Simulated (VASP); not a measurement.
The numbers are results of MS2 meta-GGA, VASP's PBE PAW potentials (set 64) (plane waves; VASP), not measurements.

Input for VASP

**KPOINTS**
```
Automatic mesh
0
Gamma
8 8 8
0 0 0
```

File POSCAR:
```
KF
1
    0.0000000000     2.6750000000     2.6750000000
    2.6750000000     0.0000000000     2.6750000000
    2.6750000000     2.6750000000     0.0000000000
K F
1 1
Direct
  0.0000000000   0.0000000000   0.0000000000
  0.5000000000   0.5000000000   0.5000000000
```

**INCAR**
```
# general
SYSTEM =KF
PREC   =Accurate
ENCUT  =520
LREAL  =.False.   # projection in real space or not
LASPH  =.True.

# electronic loop
EDIFF  =1E-6
NELM   =100   # most electronic steps
ALGO   =Normal   # blocked Davidson
LMIXTAU=.True.

# smearing
ISMEAR =0   # Gaussian
SIGMA  =0.05

# functional
METAGGA=MS2

# ions
IBRION =2   # conjugate gradients
NSW    =60   # most ionic steps
ISIF   =3
EDIFFG =-0.01

# output
LWAVE  =.False.
LCHARG =.False.
```

POTCAR, in this order: K_sv F (PBE.64 set). Program: vasp_std.

Output

OSZICAR:
```
       N       E                     dE             d eps       ncg     rms          rms(c)
DAV:   1     0.937824792196E+02    0.93782E+02   -0.80748E+03   696   0.124E+03
DAV:   2    -0.190271194912E+02   -0.11281E+03   -0.10476E+03   920   0.327E+02
DAV:   3    -0.233283755459E+02   -0.43013E+01   -0.42614E+01   960   0.593E+01
DAV:   4    -0.234372261947E+02   -0.10885E+00   -0.10848E+00   884   0.889E+00
DAV:   5    -0.234394313853E+02   -0.22052E-02   -0.22040E-02   916   0.111E+00    0.677E+00
DAV:   6    -0.158184060529E+02    0.76210E+01   -0.11227E+01   824   0.335E+01    0.305E+00
DAV:   7    -0.198310001557E+02   -0.40126E+01   -0.88070E+00  1048   0.384E+01    0.608E+00
DAV:   8    -0.161974173733E+02    0.36336E+01   -0.58437E+00  1060   0.230E+01    0.210E+00
DAV:   9    -0.172969036740E+02   -0.10995E+01   -0.33370E+00  1076   0.205E+01    0.319E+00
DAV:  10    -0.177774779149E+02   -0.48057E+00   -0.23672E-01  1076   0.507E+00    0.360E+00
DAV:  11    -0.160746047852E+02    0.17029E+01   -0.17138E+00   896   0.160E+01    0.157E+00
DAV:  12    -0.161070902805E+02   -0.32485E-01   -0.33058E-02   812   0.196E+00    0.151E+00
DAV:  13    -0.160908595979E+02    0.16231E-01   -0.78586E-03   800   0.128E+00    0.146E+00
DAV:  14    -0.161067495092E+02   -0.15890E-01   -0.76502E-04   984   0.361E-01    0.148E+00
DAV:  15    -0.161663761005E+02   -0.59627E-01   -0.33275E-02   712   0.247E+00    0.771E-01
DAV:  16    -0.161585838454E+02    0.77923E-02   -0.77986E-03   824   0.115E+00    0.542E-01
DAV:  17    -0.161577520172E+02    0.83183E-03   -0.95535E-04  1080   0.290E-01    0.586E-01
DAV:  18    -0.161577761558E+02   -0.24139E-04   -0.15143E-03   788   0.506E-01    0.415E-01
DAV:  19    -0.161585637792E+02   -0.78762E-03   -0.23738E-03  1056   0.667E-01    0.239E-01
DAV:  20    -0.161576118764E+02    0.95190E-03   -0.20226E-03   720   0.574E-01    0.474E-02
DAV:  21    -0.161577914347E+02   -0.17956E-03   -0.32888E-04   868   0.281E-01    0.516E-02
DAV:  22    -0.161578204055E+02   -0.28971E-04   -0.90273E-05   892   0.143E-01    0.476E-02
DAV:  23    -0.161578054632E+02    0.14942E-04   -0.43180E-05   996   0.946E-02    0.214E-02
DAV:  24    -0.161578103560E+02   -0.48928E-05   -0.10264E-05  1264   0.399E-02    0.992E-03
DAV:  25    -0.161578092742E+02    0.10818E-05   -0.19541E-06   564   0.181E-02    0.666E-03
DAV:  26    -0.161578038719E+02    0.54023E-05   -0.33287E-06   740   0.206E-02    0.209E-03
DAV:  27    -0.161578068055E+02   -0.29337E-05   -0.67929E-07   460   0.141E-02    0.311E-03
DAV:  28    -0.161578055788E+02    0.12267E-05   -0.34972E-07   476   0.826E-03    0.129E-03
DAV:  29    -0.161578060022E+02   -0.42340E-06   -0.65816E-08   396   0.380E-03
   1 F= -.16157806E+02 E0= -.16157806E+02  d E =-.161578E+02
```

**OUTCAR**
```
------------------------ aborting loop because EDIFF is reached ----------------------------------------
  FORCE on cell =-STRESS in cart. coord.  units (eV):
  Direction    XX          YY          ZZ          XY          YZ          ZX
  --------------------------------------------------------------------------------------
  Total       -0.0161120     -0.0161120     -0.0161120      0.0000000     -0.0000000      0.0000000
  in kB       -0.6743085     -0.6743085     -0.6743085      0.0000000     -0.0000000      0.0000000
  external PRESSURE =      -0.6743085 kB  Pullay stress =       0.0000000 kB
  volume of cell :       38.28
      direct lattice vectors                 reciprocal lattice vectors
     0.000000000  2.675000000  2.675000000    -0.186915888  0.186915888  0.186915888
     2.675000000  0.000000000  2.675000000     0.186915888 -0.186915888  0.186915888
     2.675000000  2.675000000  0.000000000     0.186915888  0.186915888 -0.186915888
  FREE ENERGIE OF THE ION-ELECTRON SYSTEM (eV)
  ---------------------------------------------------
  free  energy   TOTEN  =       -16.1578060022 eV

  energy  without entropy=      -16.1578060022  energy(sigma->0) =      -16.15780600

 reached required accuracy - stopping structural energy minimisation
```
(Selected blocks of OUTCAR.)

The compound is KF in the rock salt structure. The relaxation of cell and ions met its stopping criterion at the first step, so the cell kept its starting size and a small stress remains.
